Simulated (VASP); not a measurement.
OSZICAR of a VASP run on Mn2Sb (space group P4/nmm):

**OSZICAR**
```
       N       E                     dE             d eps       ncg     rms          rms(c)
DAV:   1     0.538477441952E+03    0.53848E+03   -0.25940E+04  1256   0.109E+03
DAV:   2    -0.138596364353E+02   -0.55234E+03   -0.52900E+03  1121   0.371E+02
DAV:   3    -0.489523596991E+02   -0.35093E+02   -0.33943E+02  1199   0.107E+02
DAV:   4    -0.497992239647E+02   -0.84686E+00   -0.84302E+00  1202   0.159E+01
DAV:   5    -0.498133447675E+02   -0.14121E-01   -0.14120E-01  1156   0.233E+00    0.229E+01
DAV:   6    -0.499815372562E+02   -0.16819E+00   -0.40310E+01  1143   0.495E+01    0.285E+01
DAV:   7    -0.518344311470E+02   -0.18529E+01   -0.43333E+01  1191   0.523E+01    0.356E+01
DAV:   8    -0.464630171155E+02    0.53714E+01   -0.19229E+01  1268   0.291E+01    0.767E+00
DAV:   9    -0.467016987135E+02   -0.23868E+00   -0.11828E+00  1138   0.690E+00    0.386E+00
DAV:  10    -0.467831196775E+02   -0.81421E-01   -0.19940E-01  1177   0.319E+00    0.224E+00
DAV:  11    -0.468055493924E+02   -0.22430E-01   -0.66469E-02  1175   0.156E+00    0.119E+00
DAV:  12    -0.468087161183E+02   -0.31667E-02   -0.12182E-02  1133   0.646E-01    0.533E-01
DAV:  13    -0.468094392832E+02   -0.72316E-03   -0.34663E-03  1178   0.394E-01    0.204E-01
DAV:  14    -0.468095574078E+02   -0.11812E-03   -0.37029E-04  1226   0.130E-01    0.100E-01
DAV:  15    -0.468096429905E+02   -0.85583E-04   -0.88795E-05  1130   0.576E-02    0.582E-02
DAV:  16    -0.468096770496E+02   -0.34059E-04   -0.44793E-05  1233   0.440E-02    0.329E-02
DAV:  17    -0.468096841143E+02   -0.70647E-05   -0.14492E-05  1132   0.214E-02    0.169E-02
DAV:  18    -0.468096858826E+02   -0.17683E-05   -0.48513E-06  1056   0.177E-02    0.531E-03
DAV:  19    -0.468096864800E+02   -0.59746E-06   -0.74927E-07   654   0.614E-03
   1 F= -.46809686E+02 E0= -.46789409E+02  d E =-.405547E-01  mag=    11.2270
```

Task: Which electronic solver shows in the log?

Result: It is blocked Davidson (ALGO = Normal, or the opening steps of other solvers). The INCAR had ALGO = Normal.

Task: How was spin treated?

Result: Collinear spin (ISPIN = 2): the summary line carries one mag value, 11.23 μB in the cell.

Task: Can the final energy be trusted as converged?

Result: Self-consistency was reached. It stopped with EDIFF = 1E-6, NELM = 100 (PBEsol GGA, plane waves, VASP's PBE PAW potentials (set 64)).  The moments were started parallel, and other spin orders were not tried in this run.

The structure comes from a measured Mn2Sb entry (P4/nmm) of the Crystallography Open Database, whose conditions weren't checked. The cell was not relaxed at this level, and its volume differs by -5.9 % from the start's. The k-mesh is coarse (spacing up to 0.52 per Å, 2π included), so the numbers may not be converged in it.
